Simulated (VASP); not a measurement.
OSZICAR of a VASP run on MgSe (rock salt):

### OSZICAR
```
       N       E                     dE             d eps       ncg     rms          rms(c)
DAV:   1     0.219239419967E+02    0.21924E+02   -0.33325E+03   464   0.741E+02
DAV:   2    -0.684105509627E+01   -0.28765E+02   -0.27511E+02   616   0.991E+01
DAV:   3    -0.779849974530E+01   -0.95744E+00   -0.95744E+00   536   0.241E+01
DAV:   4    -0.780174045683E+01   -0.32407E-02   -0.32407E-02   736   0.162E+00
DAV:   5    -0.780174337227E+01   -0.29154E-05   -0.29155E-05   600   0.352E-02    0.294E+00
DAV:   6    -0.753483021533E+01    0.26691E+00   -0.57003E-01   520   0.351E+00    0.186E+00
DAV:   7    -0.749095855375E+01    0.43872E-01   -0.23379E-01   600   0.240E+00    0.931E-01
DAV:   8    -0.749037804124E+01    0.58051E-03   -0.95645E-03   536   0.716E-01    0.207E-01
DAV:   9    -0.749034205997E+01    0.35981E-04   -0.12839E-04   600   0.850E-02    0.124E-01
DAV:  10    -0.749036251829E+01   -0.20458E-04   -0.17379E-04   568   0.739E-02    0.273E-02
DAV:  11    -0.749035703446E+01    0.54838E-05   -0.23396E-05   520   0.238E-02    0.103E-02
DAV:  12    -0.749035717463E+01   -0.14017E-06   -0.20642E-06   624   0.850E-03    0.178E-03
DAV:  13    -0.749035714067E+01    0.33959E-07   -0.16062E-08   368   0.115E-03
   1 F= -.74903571E+01 E0= -.74903571E+01  d E =-.848113E-11
```

Task: Which electronic solver shows in the log?

Result: It is blocked Davidson (ALGO = Normal, or the opening steps of other solvers). The INCAR had ALGO = Normal.

Task: Can the final energy be trusted as converged?

Result: Self-consistency was reached. It stopped with EDIFF = 1E-7, NELM = 100 (PBE GGA, plane waves, VASP's PBE PAW potentials (set 64)).

The compound is MgSe in the rock salt structure. It was relaxed first.
